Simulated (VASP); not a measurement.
Data:

```xyz
2
Lattice="0.0000 2.3120 2.3120 2.3236 0.0000 2.3120 2.3236 2.3120 0.0000" Properties=species:S:1:pos:R:3 pbc="T T T"
Hf     0.0000     0.0000     0.0000
C      2.3236     2.3120     2.3120
```

Level of theory: PBE GGA, VASP's PBE PAW potentials (set 64) (plane waves; VASP 6.6.1). Settings: 600 eV cut-off, 12×12×12 Γ-centred mesh, first-order Methfessel-Paxton smearing of 0.10 eV, potentials Hf_pv C.

**Question.** Give the stress tensor in GPa (positive for a compressed cell).

**Answer.** 
```
0.98  0.00  0.00
0.00  3.09  0.00
0.00  0.00  3.09
```
The pressure is its mean diagonal, 2.39 GPa.

The compound is HfC in the rock salt structure. This cell was strained or had an atom moved on purpose.
